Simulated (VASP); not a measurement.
A convergence study with VASP on Ir (space group Fm-3m): a few settings are varied, all else stays as given below, so the limit is that of these other settings.

```
CELL_PARAMETERS angstrom
      0.00000     1.91040     1.91040
      1.91040     0.00000     1.91040
      1.91040     1.91040     0.00000
ATOMIC_POSITIONS crystal
  Ir 0.00000 0.00000 0.00000
```

The numbers are results of PBE GGA, VASP's PBE PAW potentials (set 64) (plane waves; VASP), not measurements. The last row used: 300 eV cut-off, 15×15×15 Γ-centred mesh, Gaussian smearing of 0.10 eV, potentials Ir.

| setting | E (eV/atom) | pressure (GPa) | irreducible k-points |
|---|---|---|---|
| EDIFF = 1E-01 | … | … | 120 |
| EDIFF = 1E-02 | -8.8301 | 18.36 | 120 |
| EDIFF = 1E-03 | -8.8292 | 14.57 | 120 |
| EDIFF = 1E-04 | -8.8292 | … | 120 |
| EDIFF = 1E-05 | -8.8292 | 14.54 | 120 |
| EDIFF = 1E-06 | -8.8292 | 14.59 | 120 |
| EDIFF = 1E-07 | -8.8292 | 14.59 | 120 |
| EDIFF = 1E-08 | -8.8292 | 14.59 | 120 |
| EDIFF = 1E-10 | -8.8292 | 14.59 | 120 |
| EDIFF = 1E-12 | -8.8292 | 14.59 | 120 |

Question: Complete the blanks.

Answer: 
- EDIFF = 1E-01, E (eV/atom): -8.8342
- EDIFF = 1E-01, pressure (GPa): 23.78
- EDIFF = 1E-04, pressure (GPa): 14.53

Left out are rungs that failed or repeat a setting and relaxations that didn't move; long series are thinned to 24 rows.

The structure is a typed Ir crystal (space group no. 225). The cell was not relaxed at this level.
